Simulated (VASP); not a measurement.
Output of a VASP run:

File OUTCAR:
```
 ion  position               nearest neighbor table
   1  0.000  0.000  0.000-   2 2.05   2 2.05   2 2.05   2 2.05   2 2.05   2 2.05
   2  0.500  0.500  0.500-   1 2.05   1 2.05   1 2.05   1 2.05   1 2.05   1 2.05
  LATTYP: Found a face centered cubic cell.
 ALAT       =     4.1000030206
 Subroutine PRICEL returns:
 Original cell was already a primitive cell.
 Subroutine GETGRP returns: Found 48 space group operations
The static configuration has the point symmetry O_h .
The dynamic configuration has the point symmetry O_h .
 Subroutine INISYM returns: Found 48 space group operations
 Subroutine IBZKPT returns following result:
 Found    104 irreducible k-points:

 Following reciprocal coordinates:
            Coordinates               Weight
  0.000000  0.000000  0.000000      1.000000
  0.071429  0.000000  0.000000      8.000000
  0.142857  0.000000  0.000000      8.000000
  0.214286  0.000000  0.000000      8.000000
  0.285714  0.000000  0.000000      8.000000
  0.357143  0.000000  0.000000      8.000000
  0.428571  0.000000  0.000000      8.000000
  0.500000  0.000000  0.000000      4.000000
  0.071429  0.071429  0.000000      6.000000
  0.142857  0.071429  0.000000     24.000000
  0.214286  0.071429  0.000000     24.000000
  0.285714  0.071429  0.000000     24.000000
  0.357143  0.071429  0.000000     24.000000
  0.428571  0.071429  0.000000     24.000000
  0.500000  0.071429  0.000000     24.000000
 -0.428571  0.071429  0.000000     24.000000
 -0.357143  0.071429  0.000000     24.000000
 -0.285714  0.071429  0.000000     24.000000
 -0.214286  0.071429  0.000000     24.000000
 -0.142857  0.071429  0.000000     24.000000
 -0.071429  0.071429  0.000000     12.000000
  0.142857  0.142857  0.000000      6.000000
  0.214286  0.142857  0.000000     24.000000
  0.285714  0.142857  0.000000     24.000000
  0.357143  0.142857  0.000000     24.000000
  0.428571  0.142857  0.000000     24.000000
  0.500000  0.142857  0.000000     24.000000
 -0.428571  0.142857  0.000000     24.000000
 -0.357143  0.142857  0.000000     24.000000
 -0.285714  0.142857  0.000000     24.000000
 -0.214286  0.142857  0.000000     24.000000
 -0.142857  0.142857  0.000000     12.000000
  0.214286  0.214286  0.000000      6.000000
  0.285714  0.214286  0.000000     24.000000
  0.357143  0.214286  0.000000     24.000000
  0.428571  0.214286  0.000000     24.000000
  0.500000  0.214286  0.000000     24.000000
 -0.428571  0.214286  0.000000     24.000000
 -0.357143  0.214286  0.000000     24.000000
 -0.285714  0.214286  0.000000     24.000000
   k-points           NKPTS =    104   k-points in BZ     NKDIM =    104   number of bands    NBANDS=     13
   number of dos      NEDOS =    301   number of ions     NIONS =      2
   total plane-waves  NPLWV =  13824
   dimension x,y,z NGX =    24 NGY =   24 NGZ =   24
   dimension x,y,z NGXF=    48 NGYF=   48 NGZF=   48
   ions per type =               1   1
   PREC   = accura    normal or accurate (medium, high low for compatibility)
   ISTART =      0    job   : 0-new  1-cont  2-samecut
   ICHARG =      2    charge: 1-file 2-atom 10-const
   ISPIN  =      1    spin polarized calculation?
   LNONCOLLINEAR =      F non collinear calculations
   LSORBIT =      F    spin-orbit coupling
   INIWAV =      1    electr: 0-lowe 1-rand  2-diag
   ENCUT  =  520.0 eV  38.22 Ry    6.18 a.u.   5.39  5.39  5.39*2*pi/ulx,y,z
   NELM   =    100;   NELMIN=  2; NELMDL= -5     # of ELM steps
   EDIFF  = 0.1E-05   stopping-criterion for ELM
   LREAL  =      F    real-space projection
   NLSPLINE    = F    spline interpolate recip. space projectors
   LMAXMIX     =    4 max onsite mixed and CHGCAR
   VOSKOWN=      0    Vosko Wilk Nusair interpolation
   EDIFFG = -.1E-01   stopping-criterion for IOM
   NSW    =     60    number of steps for IOM
   NBLOCK =      1;   KBLOCK =     60    inner block; outer block
   IBRION =      2    ionic relax: 0-MD 1-quasi-New 2-CG
...
```

**OSZICAR**
```
       N       E                     dE             d eps       ncg     rms          rms(c)
DAV:   1     0.153671890132E+03    0.15367E+03   -0.10161E+04  2704   0.159E+03
DAV:   2    -0.128232647067E+02   -0.16650E+03   -0.16121E+03  2909   0.430E+02
DAV:   3    -0.204935145135E+02   -0.76702E+01   -0.75098E+01  2943   0.939E+01
DAV:   4    -0.206073405962E+02   -0.11383E+00   -0.11368E+00  3094   0.109E+01
DAV:   5    -0.206088974365E+02   -0.15568E-02   -0.15566E-02  2978   0.109E+00    0.308E+01
DAV:   6    -0.164283882609E+02    0.41805E+01   -0.31960E+01  3413   0.733E+01    0.979E+00
DAV:   7    -0.154458836332E+02    0.98250E+00   -0.81914E+00  3121   0.368E+01    0.101E+01
DAV:   8    -0.153247887082E+02    0.12109E+00   -0.85252E-01  2898   0.141E+01    0.138E+00
DAV:   9    -0.152996682266E+02    0.25120E-01   -0.70035E-02  2980   0.407E+00    0.325E-01
DAV:  10    -0.152990556554E+02    0.61257E-03   -0.56261E-03  2847   0.954E-01    0.317E-01
DAV:  11    -0.152988348414E+02    0.22081E-03   -0.14347E-03  2749   0.510E-01    0.122E-01
DAV:  12    -0.152988325199E+02    0.23215E-05   -0.35076E-04  2739   0.252E-01    0.762E-02
DAV:  13    -0.152988172885E+02    0.15231E-04   -0.54296E-05  2724   0.996E-02    0.896E-03
DAV:  14    -0.152988172409E+02    0.47551E-07   -0.88220E-07  1752   0.127E-02
   1 F= -.15298817E+02 E0= -.15298860E+02  d E =-.152988E+02
```

File OUTCAR:
```
------------------------ aborting loop because EDIFF is reached ----------------------------------------
  FORCE on cell =-STRESS in cart. coord.  units (eV):
  Direction    XX          YY          ZZ          XY          YZ          ZX
  --------------------------------------------------------------------------------------
  Total       -0.0192787     -0.0192787     -0.0192787     -0.0000000      0.0000000     -0.0000000
  in kB       -1.7926483     -1.7926483     -1.7926483     -0.0000000      0.0000000     -0.0000000
  external PRESSURE =      -1.7926483 kB  Pullay stress =       0.0000000 kB
  volume of cell :       17.23
      direct lattice vectors                 reciprocal lattice vectors
     0.000000000  2.050001510  2.050001510    -0.243902259  0.243902259  0.243902259
     2.050001510  0.000000000  2.050001510     0.243902259 -0.243902259  0.243902259
     2.050001510  2.050001510  0.000000000     0.243902259  0.243902259 -0.243902259
  FREE ENERGIE OF THE ION-ELECTRON SYSTEM (eV)
  ---------------------------------------------------
  free  energy   TOTEN  =       -15.2988172409 eV

  energy  without entropy=      -15.2989445356  energy(sigma->0) =      -15.29885967

 reached required accuracy - stopping structural energy minimisation
```
(Selected blocks of OUTCAR.)

**POSCAR**
```
VN
1
    0.0000000000     2.0500015103     2.0500015103
    2.0500015103    -0.0000000000     2.0500015103
    2.0500015103     2.0500015103     0.0000000000
V N
1 1
Direct
  0.0000000000   0.0000000000   0.0000000000
  0.5000000000   0.5000000000   0.5000000000
```

Q: Write an INCAR and KPOINTS that could have produced this output.

A: One answer among several that fit: the input of the run itself, optB86b-vdW, plane waves, VASP's PBE PAW potentials (set 64).

**KPOINTS**
```
Regular mesh
0
Gamma
14 14 14
```

**INCAR**
```
! general
SYSTEM   = VN
PREC     = Accurate
ENCUT    = 520
LREAL    = .FALSE.   ! projection in real space or not
LASPH    = .TRUE.   ! aspherical one-centre terms

! electronic loop
EDIFF    = 1E-6
NELM     = 100
ALGO     = Normal   ! blocked Davidson
LMAXMIX  = 4

! smearing
ISMEAR   = 1   ! Methfessel-Paxton
SIGMA    = 0.1   ! width (eV)

! functional
GGA      = MK
LUSE_VDW = .TRUE.
AGGAC    = 0.0
PARAM1   = 0.1234
PARAM2   = 1.0

! ions
IBRION   = 2
NSW      = 60
ISIF     = 3
EDIFFG   = -0.01   ! ionic stop

! output
LWAVE    = .FALSE.
LCHARG   = .FALSE.
```

POTCAR, in this order: V_sv N (PBE.64 set). Program: vasp_std.

The compound is VN in the rock salt structure, which distorts at low temperature. It was relaxed first. The start is the result of an earlier pass. The run is not spin-polarised, so no magnetic state was tried. VASP warned that the highest band is occupied, so more bands are needed.
